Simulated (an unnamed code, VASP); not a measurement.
# GaP (honeycomb GaP monolayer) in two plane-wave programs

One calculation is typed for both programs; each brings its own data sets. How far apart do they land? Of the first pair: The structure shown is the start of the unnamed-code relaxation below; VASP solves that cell, so the two are compared at the walk's first step.

Program: the unnamed code. Level of theory: plane waves, with VASP 6.6.1 beside it; PBE with D3(BJ). Results are calculated unless marked as measured.

### Step 1. The structure

The cell holds 2 atoms: 1 P and 1 Ga. Cell: a = 3.900 Å, b = 3.900 Å, c = 31.800 Å, α = 90.0°, β = 90.0°, γ = 120.0°. Vacuum lies along c.

### Step 2. The unnamed code: relaxation, PBE with D3(BJ)

The unnamed code runs on its default PAW (the set named soft_2) files.

The two programs are compared at the cell with which this relaxation starts, whose forces are those of its first step.

input.yaml

```yaml
crystal:
  lattice:
    - [3.9, 0.0, 0.0]
    - [-1.95, 3.3774990748, 0.0]
    - [0.0, 0.0, 31.7999999994]
  atoms:
    - { symbol: P, position: [0.6666666667, 0.3333333333, 0.4937106918] }
    - { symbol: Ga, position: [0.3333333333, 0.6666666667, 0.5062893082] }
  periodic: [true, true, false]
kpoints:
  mp_grid: { grid: [12, 12, 1] }
hamiltonian:
  xc: pbe
  dispersion: d3bj
scf:
  occupations: { method: fermi_dirac, width: 0.05 }
  convergence: { dr2_threshold: 1.0e-09 }
relax:
  f_tol: 0.004
  max_steps: 90
  cell: {}
output:
  write_potential: true
  write_density: true
  volumetric_format: npy
```

Command:

```sh
$ dft run input.yaml --threads 2 --pin off --max-ram 3072MiB --backend cpu --events-out ev --progress --plain --runs-dir out
```

Numbers of over 12 decimals in the logs are rounded to 6 here.

Output:

```text
Warning: relax.cell: scf.convergence.dr2_threshold = 1e-9 eV is looser than the 1.8491124255e-10 eV advised for a relaxation that steers and ends on the stress (1e-10 eV for each atom of the cell: 2, times the square of relax.cell.stress_2d_tol = 0.05 N/m over 10.4 Å (the atoms' height at the walk's start and 5 Å past either face), 4.808e-2 GPa, over a crystal's default 0.05). What an SCF threshold leaves in a stress goes as its square root, and in the free energy as the threshold itself, and one threshold admits the most on a small cell: [figures from the program's tests cut] Set scf.convergence.dr2_threshold to 1.8491124255e-10 eV or tighter. [rest of the remark cut]
Engine: dft, aarch64-unknown-linux-gnu
Pseudopotentials: kind: paw
Pseudopotential: P, paw, valence charge 5, recommended cutoff 420 eV (normal), P.paw
Pseudopotential: Ga, paw, valence charge 13, recommended cutoff 420 eV (normal), Ga.paw
Functional definition: PBE
  parameter kappa = 0.804
  parameter beta = 0.066725
  exchange = pbe_x(kappa = kappa, mu = beta*pi^2/3)
  correlation = pbe_c(beta = beta)
Crystal: 2 atoms, lattice volume = 418.877 Å³
Basis set: ecut = 420 eV, 8267 PW (Γ), exchange–correlation on 54×54×432 points (8 copies of the dense FFT grid, shifted against one another)
Bands: 13, of which v1, the nominal top of the filled ones, is band 9 counted from 1 (8 counted from 0)
Symmetry: 6 space group operations
Space group: P3m1 (ITA 156), of the structure as read, at distance tolerance 7.5e-5 Å
k-points: 19 of 144 (time reversal used)
Non-local potential: P, projectors of the file, l = 0: 2, l = 1: 2, l = 2: 2
Non-local potential: Ga, projectors of the file, l = 0: 2, l = 1: 2, l = 2: 3, l = 3: 1
PAW form: soft (Blöchl's): semilocal exchange-correlation on the pseudo side does not see the compensation charge
PAW one-centre angular grid: P, 110 points (default); XC on 64 Gauss nodes
PAW one-centre angular grid: Ga, 590 points (default); XC on 64 Gauss nodes
Initial density: superposition of atomic densities (neutral atoms: chi_scale 0, normalization atom), corrected by the library's trained network
Initial wavefunctions: pseudopotential atomic-orbital guess
Functional: x = pbe(κ = 0.804, μ = 0.219515), c = pbe(β = 0.066725)
SCF iter   1: F=—  HF=-4538.945216 eV  |F-HF|=—  |Δ(HF+E_count)|=         —  Δρ=1.20e-3  dr2=9.61e-3  ethr=1.77e-3  ⟨swp⟩=10.8  Hψ=2237  notcnv=0
preconditioner: auto → none  [insulator: Δε(μ)=1.603 eV  Ē_g=14.627 eV  σ=0.050 eV  W_gap=1.00  n_scr=16 (ndim 8)  ℏωp=7.7 eV  f_vac=0.839  D(μ)=0.00/eV (n_scr^D=0)  ε∞_Penn≈1.3]
SCF iter   2: F=—  HF=-4538.945193 eV  |F-HF|=—  |Δ(HF+E_count)|=   2.25e-5  Δρ=5.46e-4  dr2=3.69e-3  ethr=5.34e-5  ⟨swp⟩=3.7  Hψ=739  notcnv=0
SCF iter   3: F=—  HF=-4538.945373 eV  |F-HF|=—  |Δ(HF+E_count)|=   1.80e-4  Δρ=3.27e-4  dr2=2.28e-3  ethr=2.05e-5  ⟨swp⟩=3.8  Hψ=567  notcnv=0
SCF iter   4: F=—  HF=-4538.945229 eV  |F-HF|=—  |Δ(HF+E_count)|=   1.44e-4  Δρ=1.20e-4  dr2=9.09e-5  ethr=1.27e-5  ⟨swp⟩=2.4  Hψ=383  notcnv=0
SCF iter   5: F=—  HF=-4538.945316 eV  |F-HF|=—  |Δ(HF+E_count)|=   8.74e-5  Δρ=5.08e-5  dr2=1.01e-5  ethr=5.05e-7  ⟨swp⟩=3.4  Hψ=605  notcnv=0
SCF iter   6: F=—  HF=-4538.945339 eV  |F-HF|=—  |Δ(HF+E_count)|=   2.23e-5  Δρ=1.13e-5  dr2=3.50e-7  ethr=5.61e-8  ⟨swp⟩=3.3  Hψ=501  notcnv=0
SCF iter   7: F=—  HF=-4538.945359 eV  |F-HF|=—  |Δ(HF+E_count)|=   2.06e-5  Δρ=2.96e-6  dr2=2.32e-8  ethr=1.94e-9  ⟨swp⟩=2.9  Hψ=539  notcnv=0
SCF iter   8: F=—  HF=-4538.945359 eV  |F-HF|=—  |Δ(HF+E_count)|=   1.10e-7  Δρ=9.80e-7  dr2=3.47e-9  ethr=1.29e-10  ⟨swp⟩=2.8  Hψ=519  notcnv=0
SCF iter   9: F=-4538.945359 eV  HF=-4538.945359 eV  |F-HF|=9.68e-10  |Δ(HF+E_count)|=   5.77e-9  Δρ=1.72e-7  dr2=1.19e-10  ethr=5.56e-12  ⟨swp⟩=11.1  Hψ=1708  notcnv=0
SCF 1 converged in 9 iterations: F = -4538.945359 eV  dr2 = 1.19e-10
  greatest PAW one-centre occupation: 0.995 electrons in one spin orbital (limit 2), on the Ga atom at site 1 (counted from 0), in its partial waves of l = 2
relax step   1: F+E_penalty+E_count = -4538.94535932 eV  Δ(F+E_penalty+E_count) = +0.000e0 eV  max|allowed force component| = 3.139e-2 eV/Å  Δτ_max = 0.0000 Å  P = -0.473 N/m  Ω = 418.877 Å³  fix = [c, alpha, beta]  reactions: c +0.000 N/m  (9 SCF iters, accepted)
[...]
relax step   2: F+E_penalty+E_count = -4538.94685377 eV  Δ(F+E_penalty+E_count) = -1.494e-3 eV  max|allowed force component| = 2.073e-2 eV/Å  Δτ_max = 0.0006 Å  P = -0.242 N/m  Ω = 416.777 Å³  energy of the carried Pulay correction = +4.905e-5 eV  fix = [c, alpha, beta]  reactions: c -0.000 N/m  (7 SCF iters, accepted)
[...]
relax step   3: F+E_penalty+E_count = -4538.94741396 eV  Δ(F+E_penalty+E_count) = -5.602e-4 eV  max|allowed force component| = 5.323e-3 eV/Å  Δτ_max = 0.0009 Å  P = +0.005 N/m  Ω = 414.686 Å³  energy of the carried Pulay correction = +9.814e-5 eV  fix = [c, alpha, beta]  reactions: c +0.000 N/m  (7 SCF iters, accepted)
[...]
relax step   4: F+E_penalty+E_count = -4538.94741995 eV  Δ(F+E_penalty+E_count) = -5.989e-6 eV  max|allowed force component| = 3.450e-3 eV/Å  Δτ_max = 0.0008 Å  P = +0.001 N/m  Ω = 414.762 Å³  energy of the carried Pulay correction = +9.635e-5 eV  fix = [c, alpha, beta]  reactions: c +0.000 N/m  (6 SCF iters, accepted)
[...]
relax step   5: F+E_penalty+E_count = -4538.94732519 eV  Δ(F+E_penalty+E_count) = +9.476e-5 eV  max|allowed force component| = 3.438e-3 eV/Å  Δτ_max = 0.0000 Å  P = +0.001 N/m  Ω = 414.762 Å³  fix = [c, alpha, beta]  reactions: c +0.000 N/m  stress off target by 9.79e-4 N/m on what of the cell is left free  SCF on the basis re-selected at this cell (its energy is not comparable with the rows above)  (5 SCF iters)
basis re-selected at this cell: Δ(F+E_penalty+E_count) = +9.476e-5 eV, ΔP = -0.000 N/m vs the last step (what re-selecting the basis moved, of the pressure what is left beyond the Pulay correction that the steps carried, after the strain that the cell walked since its last selection, with what the two solves' SCF thresholds leave and, on support functions, any second-order correction that the steps lacked; it is no m [...]
SCF converged after 5 iterations
Free energy (F): -4538.947325 eV
Harris-Foulkes:  -4538.947325 eV  (|F-HF|=1.61e-10)
Internal energy: -4538.947325 eV  (E = F + TS)
E sigma→0 (E₀):  -4538.947325 eV
Fermi energy:    -4.429666 eV
--- Per-component energies (eV) ---
  E_band       = -275.011080
  E_kinetic    = 184.167664
  E_local      = -18638.487027  (includes V_loc(G=0)·N_el)
  E_nonlocal   = 457.978303
  E_hartree    = 9127.733055
  E_xc         = -129.553475
  E_vxc        = -117.194538  (∫ρ·V_xc dr)
  E_paw        = -2557.159207  (= ΣΔE_a)
  E_vpaw       = -416.941793  (= ΣTr[D̂ρ^β])
  E_aug_tail   = -0.000112  (compensation charges beyond the density's cutoff)
  E_ewald      = 7016.631812
  E_disp       = -0.258339  (pairwise vdW)
  E_smearing   = -0.000000  (= −TS)
  E_closure    = -0.000000  (closes the sum)
  Σ components = -4538.947325   (vs F -4538.947325, Δ=0.00e0)
--- Forces (eV/Å), atoms counted from 1 ---
  atom   1  P     -0.00000000     0.00000000     0.00343522
  atom   2  Ga     0.00000000    -0.00000000    -0.00344031
  max |Σ_I F_I| component: 5.09e-6 eV/Å
--- 2D stress c σ (N/m, compression-positive) ---
        0.000979      -0.000000      -0.000000
       -0.000000       0.000979      -0.000000
       -0.000000      -0.000000       0.000000
  P = ½ c Tr σ = 0.0010 N/m
--- Band table (eV; the first three rows and the last of 19) ---
  k-point 0: bands = [... 5 lower, -16.3621, -7.6381, -5.7666, -5.7666, -3.5748, -1.5607, -0.4575, -0.4575]
  k-point 1: bands = [... 5 lower, -16.2904, -7.6054, -6.4449, -5.9068, -3.0030, -1.4729, -0.5171, -0.1945]
  k-point 2: bands = [... 5 lower, -16.0781, -7.9881, -7.1006, -6.2417, -2.4543, -1.3699, -0.1900, 0.0930]
  k-point 18: bands = [... 5 lower, -14.2926, -11.5221, -8.9340, -5.3375, -3.1534, 0.4045, 0.9199, 2.3651]
  the weakly bound empty levels are not read free of the cell's end (no_gap_told)
--- Relaxed structure (4 steps of the walk, 4 accepted, 1 SCFs on fresh bases) ---
  F+E_penalty+E_count = -4538.94732519 eV   max|allowed force component| = 3.438e-3 eV/Å   (the final SCF, on the basis selected at the relaxed cell)
  cell:  # Å, volume = 414.7620 Å³
    - [3.880794, 0, 0]
    - [-1.940397, 3.360866, 0]
    - [0, 0, 31.7999999994]
  atoms:
    - { symbol: P, position: [0.666667, 0.333333, 0.493746] }
    - { symbol: Ga, position: [0.333333, 0.666667, 0.506254] }
```

It took 23 s on 2 threads of Arm Neoverse V2, shared host; peak memory 0.57 GiB.

### Step 3. VASP: single point, PBE with D3(BJ), start cell, pair 1

The same cell, functional, mesh and smearing now go to VASP, with its own data sets.

Lines of VASP's logs that name or quote its potential files are left out.

INCAR

```
SYSTEM = GaP
PREC = Accurate
ENCUT = 400
EDIFF = 1E-06
NELM = 120
ISMEAR = -1
SIGMA = 0.05
LREAL = .FALSE.
ALGO = Normal
GGA = PE
IVDW = 12
NBANDS = 15
LORBIT = 11
LWAVE = .FALSE.
LCHARG = .FALSE.
ISIF = 2
LDIPOL = .TRUE.
IDIPOL = 3
DIPOL = 0.5 0.5 0.5
LVHAR = .TRUE.
LASPH = .TRUE.
GGA_COMPAT = .FALSE.
EFERMI = MIDGAP
NELMDL = -8
```

POSCAR

```
GaP
1.0
    3.9000000000      0.0000000000      0.0000000000
   -1.9500000000      3.3774990000      0.0000000000
    0.0000000000      0.0000000000     31.8000000000
P Ga
1 1
Direct
    0.6666666667      0.3333333333      0.4937106918
    0.3333333334      0.6666666666      0.5062893082
```

KPOINTS

```
Automatic mesh
0
Gamma
12 12 1
0 0 0
```

PAW data sets: P and Ga_d (PBE family, release 64).

Command:

```sh
$ mpirun -np 1 vasp_std
```

Output:

```text
[banner, memory and clock lines left out]
running    1 mpi-ranks, on    1 nodes
 distrk:  each k-point on    1 cores,    1 groups
 distr:  one band on    1 cores,    1 groups

 POSCAR found type information on POSCAR P Ga
 POSCAR found :  2 types and       2 ions
 LDA part: xc-table for (Slater+PW92), standard interpolation
 POSCAR, INCAR and KPOINTS ok, starting setup
 FFT: planning ... GRIDC
 FFT: planning ... GRID_SOFT
 FFT: planning ... GRID
 WAVECAR not read
 entering main loop
       N       E                     dE             d eps       ncg     rms          rms(c)
DAV:   1     0.725505030766E+02    0.72551E+02   -0.62195E+03   722   0.678E+02
DAV:   2    -0.949803276206E+00   -0.73500E+02   -0.70199E+02   747   0.159E+02
DAV:   3    -0.843299174818E+01   -0.74832E+01   -0.74397E+01   705   0.513E+01
DAV:   4    -0.875018510195E+01   -0.31719E+00   -0.31672E+00   869   0.119E+01
DAV:   5    -0.875644444591E+01   -0.62593E-02   -0.62582E-02   758   0.151E+00
DAV:   6    -0.875667027603E+01   -0.22583E-03   -0.22578E-03   872   0.303E-01
DAV:   7    -0.875667325467E+01   -0.29786E-05   -0.29786E-05   778   0.358E-02
DAV:   8    -0.875667330969E+01   -0.55020E-07   -0.54972E-07   629   0.651E-03    0.430E+00
DAV:   9    -0.831131216412E+01    0.44536E+00   -0.97900E-01   822   0.132E+01    0.283E+00
DAV:  10    -0.826988516966E+01    0.41427E-01   -0.32006E-01   794   0.341E+00    0.101E+00
DAV:  11    -0.826355055818E+01    0.63346E-02   -0.36890E-02   795   0.231E+00    0.363E-01
DAV:  12    -0.826129678103E+01    0.22538E-02   -0.60726E-03   812   0.787E-01    0.177E-01
DAV:  13    -0.826125575108E+01    0.41030E-04   -0.77180E-04   836   0.281E-01    0.888E-02
DAV:  14    -0.826053748529E+01    0.71827E-03   -0.86525E-04   767   0.199E-01    0.386E-02
[...]
DAV:  19    -0.826120839074E+01   -0.11190E-03   -0.12149E-05   696   0.186E-02    0.537E-03
DAV:  20    -0.826135241771E+01   -0.14403E-03   -0.84844E-06   633   0.151E-02    0.511E-03
DAV:  21    -0.826141088324E+01   -0.58466E-04   -0.37737E-06   599   0.751E-03    0.109E-03
DAV:  22    -0.826142008091E+01   -0.91977E-05   -0.35090E-07   635   0.479E-03    0.665E-04
DAV:  23    -0.826143330344E+01   -0.13223E-04   -0.76709E-07   592   0.259E-03    0.588E-04
DAV:  24    -0.826143484862E+01   -0.15452E-05   -0.38600E-08   621   0.107E-03    0.507E-04
DAV:  25    -0.826143645627E+01   -0.16077E-05   -0.50373E-08   509   0.126E-03    0.320E-04
DAV:  26    -0.826143655161E+01   -0.95331E-07   -0.37785E-09   572   0.498E-04
   1 F= -.85168530E+01 E0= -.85168530E+01  d E =-.271824E-08
```

(Continued in part 2 of 2.)

[Lines on the potential files, build, host, timing and source positions are cut from VASP's logs without a mark.]

[Logs are printed without paths, hosts, clocks, repeated set-up lines and the standing remarks that a program may print on its own settings, such as how far it seeks lower states.]

[Hosts, paths, dates, database ids (printed as entryN), source tags and the programs' standing remarks are cut or masked in the printed files.]

[VASP runs that did not converge can be left out without a line of their own.]
